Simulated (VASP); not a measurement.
# YAl3Ni2 (P6/mmm) in VASP: single point with PBE

Aim: the single point of YAl3Ni2 with PBE.

All numbers are computed with VASP 6.6.1; they aren't measurements. Logs are shortened: lines on timing, memory, paths and dates and some standing lists are left out, and cuts for length are marked.

## 1. The crystal as given

It takes space group P6/mmm (No. 191, hexagonal). The conventional cell has a = 5.249 Å, b = 5.249 Å, c = 4.083 Å, α = 90.00°, β = 90.00°, γ = 120.00°. Y (site symmetry 6/mmm) is surrounded by 6 Ni at 3.03 Å and 12 Al at 3.32 Å. Around Ni (site symmetry -6m2) lie 6 Al at 2.54 Å. Al (site symmetry mmm) has 4 Ni at 2.54 Å and 4 Al at 2.62 Å as nearest neighbours.

The cell was built by a generator and needn't be a form met in nature.

## 2. Single point, PBE

File INCAR:

```
SYSTEM = YAl3Ni2
PREC = Accurate
ENCUT = 520
EDIFF = 1E-7
ISMEAR = -1
SIGMA = 0.1
LREAL = .False.
LASPH = .True.
NELM = 80
ALGO = Fast
ISIF = 2
LWAVE = .False.
LCHARG = .False.
GGA = PE
NBANDS = 29
```

File KPOINTS:

```
regular mesh
0
Gamma
  8 8 8
  0 0 0
```

File POSCAR:

```
YAl3Ni2
1.0
    5.2490070000      0.0000000000      0.0000000000
   -2.6245040000      4.5457780000      0.0000000000
    0.0000000000      0.0000000000      4.0825720000
Y Ni Al
1 2 3
Direct
    0.0000000000      0.0000000000      0.0000000000
    0.3333000000      0.6667000000      0.0000000000
    0.6666000000      0.3333000000      0.0000000000
    0.5000000000      0.0000000000      0.5000000000
    0.5000000000      0.5000000000      0.5000000000
    0.0000000000      0.5000000000      0.5000000000
```

Potentials or basis: VASP PAW PBE potentials, release 64 (Y_sv, Ni, Al).

Run with:

```bash
cat potpaw_PBE.64/Y_sv/POTCAR potpaw_PBE.64/Ni/POTCAR potpaw_PBE.64/Al/POTCAR > POTCAR
mpirun -np 1 vasp_std > vasp.out
```

OUTCAR:

```text
SYSTEM = YAl3Ni2
   PREC = Accurate
   ENCUT = 520
   EDIFF = 1E-7
   ISMEAR = -1
   LREAL = .False.
   LASPH = .True.
   NELM = 80
   ISIF = 2
   GGA = PE

 ion  position               nearest neighbor table
   1  0.000  0.000  0.000-   3 3.03   2 3.03   2 3.03   3 3.03   3 3.03   2 3.03   4 3.32   4 3.32
                             4 3.32   4 3.32   5 3.32   5 3.32   5 3.32   5 3.32   6 3.32   6 3.32
   2  0.333  0.667  0.000-   6 2.54   6 2.54   4 2.54   4 2.54   5 2.54   5 2.54   1 3.03   3 3.03
                             1 3.03   3 3.03   3 3.03   1 3.03
   3  0.667  0.333  0.000-   5 2.54   5 2.54   4 2.54   4 2.54   6 2.54   6 2.54   1 3.03   2 3.03
                             2 3.03   1 3.03   2 3.03   1 3.03
   4  0.500  0.000  0.500-   2 2.54   2 2.54   3 2.54   3 2.54   6 2.62   6 2.62   5 2.62   5 2.62
                             1 3.32   1 3.32   1 3.32   1 3.32
   5  0.500  0.500  0.500-   3 2.54   3 2.54   2 2.54   2 2.54   6 2.62   6 2.62   4 2.62   4 2.62
                             1 3.32   1 3.32   1 3.32   1 3.32
   6  0.000  0.500  0.500-   2 2.54   2 2.54   3 2.54   3 2.54   5 2.62   5 2.62   4 2.62   4 2.62
                             1 3.32   1 3.32   1 3.32   1 3.32

  LATTYP: Found a hexagonal cell.
 ALAT       =     5.2490070000
 C/A-ratio  =     0.7777798734

  Lattice vectors:

 A1 = (   5.2490070000,   0.0000000000,   0.0000000000)
 A2 = (  -2.6245040000,   4.5457780000,   0.0000000000)
 A3 = (   0.0000000000,   0.0000000000,   4.0825720000)

Analysis of symmetry for initial positions (statically):
=====================================================================
 Subroutine PRICEL returns:
 Original cell was already a primitive cell.

 Routine SETGRP: Setting up the symmetry group for a
 hexagonal supercell.

 Subroutine GETGRP returns: Found  4 space group operations
 (whereof  4 operations were pure point group operations)
 out of a pool of 24 trial point group operations.

The static configuration has the point symmetry C_2v.

Analysis of symmetry for dynamics (positions and initial velocities):
=====================================================================
 Subroutine PRICEL returns:
 Original cell was already a primitive cell.

 Routine SETGRP: Setting up the symmetry group for a
 hexagonal supercell.

 Subroutine GETGRP returns: Found  4 space group operations
 (whereof  4 operations were pure point group operations)
 out of a pool of 24 trial point group operations.

The dynamic configuration has the point symmetry C_2v.

 Subroutine INISYM returns: Found  4 space group operations
 (whereof  4 operations are pure point group operations),
 and found     1 'primitive' translations

----------------------------------------------------------------------------------------

                                     Primitive cell

  volume of cell :      97.4135

  direct lattice vectors                    reciprocal lattice vectors
     5.249007000  0.000000000  0.000000000     0.190512225  0.109992194  0.000000000
    -2.624504000  4.545778000  0.000000000     0.000000000  0.219984346  0.000000000
     0.000000000  0.000000000  4.082572000     0.000000000  0.000000000  0.244943629

  length of vectors
     5.249007000  5.249011228  4.082572000     0.219984523  0.219984346  0.244943629

  position of ions in fractional coordinates (direct lattice)
     0.000000000  0.000000000  0.000000000
     0.333300000  0.666700000  0.000000000
     0.666600000  0.333300000  0.000000000
     0.500000000  0.000000000  0.500000000
     0.500000000  0.500000000  0.500000000
     0.000000000  0.500000000  0.500000000

  ion indices of the primitive-cell ions
   primitive index   ion index
                 1           1
                 2           2
                 3           3
                 4           4
                 5           5
                 6           6

----------------------------------------------------------------------------------------

 KPOINTS: regular mesh

Automatic generation of k-mesh.
 Grid dimensions read from file:
 generate k-points for:    8    8    8

 Generating k-lattice:

  Cartesian coordinates                     Fractional coordinates (reciprocal lattice)
     0.023814028  0.013749024  0.000000000     0.125000000  0.000000000  0.000000000
     0.000000000  0.027498043  0.000000000     0.000000000  0.125000000  0.000000000
     0.000000000  0.000000000  0.030617954     0.000000000  0.000000000  0.125000000

  Length of vectors
     0.027498065  0.027498043  0.030617954

  Shift w.r.t. Gamma in fractional coordinates (k-lattice)
     0.000000000  0.000000000  0.000000000

 Subroutine IBZKPT returns following result:
 ===========================================

 Found    105 irreducible k-points:

 Following reciprocal coordinates:
            Coordinates               Weight
  0.000000  0.000000  0.000000      1.000000
  0.125000  0.000000  0.000000      4.000000
  0.000000  0.125000  0.000000      2.000000
  0.250000  0.000000  0.000000      4.000000
  0.000000  0.250000  0.000000      2.000000
  0.375000  0.000000  0.000000      4.000000
[... 16 lines left out ...]
  0.125000  0.000000  0.125000      8.000000
  0.000000  0.125000  0.125000      4.000000
 [... further k-points ...]
   k-points           NKPTS =    105   k-points in BZ     NKDIM =    105   number of bands    NBANDS=     29
   number of dos      NEDOS =    301   number of ions     NIONS =      6
   total plane-waves  NPLWV =  48000
   dimension x,y,z NGX =    40 NGY =   40 NGZ =   30
   dimension x,y,z NGXF=    80 NGYF=   80 NGZF=   60
   ions per type =               1   2   3
   NGX,Y,Z   is equivalent  to a cutoff of  12.67, 12.67, 12.22 a.u.
   NGXF,Y,Z  is equivalent  to a cutoff of  25.34, 25.34, 24.43 a.u.
 SYSTEM =  YAl3Ni2
   PREC   = accura    normal or accurate (medium, high low for compatibility)
   ISTART =      0    job   : 0-new  1-cont  2-samecut
   ICHARG =      2    charge: 1-file 2-atom 10-const
   ISPIN  =      1    spin polarized calculation?
   LNONCOLLINEAR =      F non collinear calculations
   LSORBIT =      F    spin-orbit coupling
   LASPH  =      T    aspherical Exc in radial PAW
   ENCUT  =  520.0 eV  38.22 Ry    6.18 a.u.   9.76  9.76  7.59*2*pi/ulx,y,z
   NELM   =     80;   NELMIN=  2; NELMDL= -5     # of ELM steps
   EDIFF  = 0.1E-06   stopping-criterion for ELM
   LREAL  =      F    real-space projection
   EDIFFG = 0.1E-05   stopping-criterion for IOM
   NSW    =      0    number of steps for IOM
   IBRION =     -1    ionic relax: 0-MD 1-quasi-New 2-CG
   NFREE  =      0    steps in history (QN), initial steepest desc. (CG)
   ISIF   =      2    stress and relaxation
   ISYM   =      2    0-nonsym 1-usesym 2-fastsym
   POTIM  = 0.5000    time-step for ionic-motion
   TEBEG  =    0.0;   TEEND  =   0.0 temperature during run
   PSTRESS=    0.0 pullay stress
   NELECT =      40.0000    total number of electrons
   NUPDOWN=      -1.0000    fix difference up-down
   EMIN   =  10.00;   EMAX   =-10.00  energy-range for DOS
   EFERMI =   0.00;   METHOD = LEGACY
   ISMEAR =    -1;   SIGMA  =   0.10  broadening in eV -4-tet -1-fermi 0-gaus
   EFERMI_NEDOS =   21; number of points for ismear=-14 and -15
   IALGO  =     68    algorithm
   IMIX   =      4    mixing-type and parameters
     AMIX     =   0.40;   BMIX     =  1.00
     AMIX_MAG =   1.60;   BMIX_MAG =  1.00
  volume/ion in A,a.u.               =      16.24       109.56
  Fermi-wavevector in a.u.,A,eV,Ry     =   1.216807  2.299432 20.145053  1.480620
  Thomas-Fermi vector in A             =   2.352149
   LORBIT       =      0    0 simple, 1 ext, 2 COOP (PROOUT), +10 PAW based schemes
   GGA     = PE    functional components
   LHFCALC =     F    Hartree Fock is set to
   AEXX    =    0.0000 exact exchange contribution
   IVDW    =     0    specifies the selected vdW correction
   LEPSILON=     F    determine dielectric tensor
   LRPA    =     F    only Hartree local field effects (RPA)
 non-spin polarized calculation
 RMM-DIIS sequential band-by-band and
  energy-cutoff  :      520.00
  volume of cell :       97.41
 maximum number of plane-waves:      2644
   NGX = 19   NGY = 19   NGZ = 15

 number of electron      39.9999999 magnetization

 Free energy of the ion-electron system (eV)
  ---------------------------------------------------
  ext. energy  EPLUGINS =         0.00000000
  ---------------------------------------------------
  free energy    TOTEN  =       -32.50273505 eV

  energy without entropy =      -32.40451230  energy(sigma->0) =      -32.45362368

 E-fermi :   6.9086     XC(G=0): -10.8892

 val. band max:        6.9062565083   @ k =  -0.2500   0.1250   0.2500
 cond. band min:       6.9192382042   @ k =  -0.2500  -0.3750   0.1250
 fundamental gap:      0.0129816959
 Fermi energy:         6.9086071590

 k-point     1 :       0.0000    0.0000    0.0000
  band No.  band energies     occupation
      1     -35.3142      2.00000
      2     -15.3324      2.00000
      3     -15.3091      2.00000
      4     -15.3091      2.00000
      5      -2.6509      2.00000
      6       2.0571      2.00000
[... 21 lines left out ...]
     28      11.4201      0.00000
     29      13.4910      0.00000

 k-point     2 :       0.1250    0.0000    0.0000
  band No.  band energies     occupation
      1     -35.3141      2.00000
      2     -15.3323      2.00000
      3     -15.3112      2.00000
      4     -15.3095      2.00000
      5      -2.5385      2.00000
      6       1.6105      2.00000
[... 21 lines left out ...]
     28      11.5248      0.00000
     29      13.6174      0.00000

 k-point     3 :       0.0000    0.1250    0.0000
  band No.  band energies     occupation
      1     -35.3141      2.00000
      2     -15.3323      2.00000
      3     -15.3113      2.00000
      4     -15.3095      2.00000
      5      -2.5385      2.00000
      6       1.6105      2.00000
[... 21 lines left out ...]
     28      11.5248      0.00000
     29      13.6253      0.00000

 k-point     4 :       0.2500    0.0000    0.0000
  band No.  band energies     occupation
      1     -35.3140      2.00000
      2     -15.3320      2.00000
      3     -15.3163      2.00000
      4     -15.3103      2.00000
      5      -2.2122      2.00000
      6       0.7967      2.00000
[... 21 lines left out ...]
     28      11.7886      0.00000
     29      12.7973      0.00000

 k-point     5 :       0.0000    0.2500    0.0000
  band No.  band energies     occupation
      1     -35.3140      2.00000
      2     -15.3320      2.00000
      3     -15.3163      2.00000
      4     -15.3103      2.00000
      5      -2.2122      2.00000
      6       0.7966      2.00000
[... 21 lines left out ...]
     28      11.8464      0.00000
     29      12.6980      0.00000
[... 510 lines left out ...]
     28      11.8264      0.00000
     29      12.0852      0.00000

 k-point    22 :       0.0000    0.0000    0.1250
  band No.  band energies     occupation
      1     -35.3136      2.00000
      2     -15.3466      2.00000
      3     -15.3075      2.00000
      4     -15.3075      2.00000
      5      -2.5097      2.00000
      6       2.1934      2.00000
[... 21 lines left out ...]
     28      10.8402      0.00000
     29      13.5285      0.00000

 k-point    23 :       0.1250    0.0000    0.1250
  band No.  band energies     occupation
      1     -35.3135      2.00000
      2     -15.3465      2.00000
      3     -15.3096      2.00000
      4     -15.3078      2.00000
      5      -2.3996      2.00000
      6       1.7360      2.00000
[... 21 lines left out ...]
     28      11.5459      0.00000
     29      13.3813      0.00000

 k-point    24 :       0.0000    0.1250    0.1250
  band No.  band energies     occupation
      1     -35.3135      2.00000
      2     -15.3465      2.00000
      3     -15.3096      2.00000
      4     -15.3078      2.00000
      5      -2.3996      2.00000
      6       1.7359      2.00000
[... 21 lines left out ...]
     28      11.5459      0.00000
     29      13.3800      0.00000

 [... further k-points ...]

------------------------ aborting loop because EDIFF is reached ----------------------------------------

  FORCE on cell =-STRESS in cart. coord.  units (eV):
  Direction    XX          YY          ZZ          XY          YZ          ZX
  --------------------------------------------------------------------------------------
  -------------------------------------------------------------------------------------
  Total       -0.1548265     -0.1553057     -3.0178167      0.0000000      0.0000000      0.0000000
  in kB       -2.5464593     -2.5543408    -49.6345643      0.0000003      0.0000000      0.0000000
  external PRESSURE =     -18.2451215 kB  Pullay stress =       0.0000000 kB

 VOLUME and BASIS-vectors are now :
 -----------------------------------------------------------------------------
  energy-cutoff  :      520.00
  volume of cell :       97.41
      direct lattice vectors                 reciprocal lattice vectors
     5.249007000  0.000000000  0.000000000     0.190512225  0.109992194  0.000000000
    -2.624504000  4.545778000  0.000000000     0.000000000  0.219984346  0.000000000
     0.000000000  0.000000000  4.082572000     0.000000000  0.000000000  0.244943629

 POSITION                                       TOTAL-FORCE (eV/Angst)
 -----------------------------------------------------------------------------------
      0.00000      0.00000      0.00000        -0.000774      0.000000      0.000000
     -0.00026      3.03067      0.00000         0.000999     -0.000543      0.000000
      2.62424      1.51511      0.00000         0.000999      0.000543      0.000000
      2.62450      0.00000      2.04129        -0.000028      0.000000      0.000000
      1.31225      2.27289      2.04129        -0.000598      0.000330      0.000000
     -1.31225      2.27289      2.04129        -0.000598     -0.000330      0.000000
 -----------------------------------------------------------------------------------
    total drift:                               -0.000029      0.000000      0.000000

  FREE ENERGIE OF THE ION-ELECTRON SYSTEM (eV)
  ---------------------------------------------------
  free  energy   TOTEN  =       -32.5027350530 eV

  energy  without entropy=      -32.4045123000  energy(sigma->0) =      -32.45362368
```

It took 6.6 min on 1 thread of AMD EPYC 9R45 (Zen 5), shared host; peak memory 0.42 GiB.

What came out:

- Free energy: -32.5027 eV
- Pressure: -1.8 GPa
- Band gap on the k mesh: none (metal or under the smearing width)

Spin polarisation is off, so any magnetic state and its effect on volume and gap are missing.
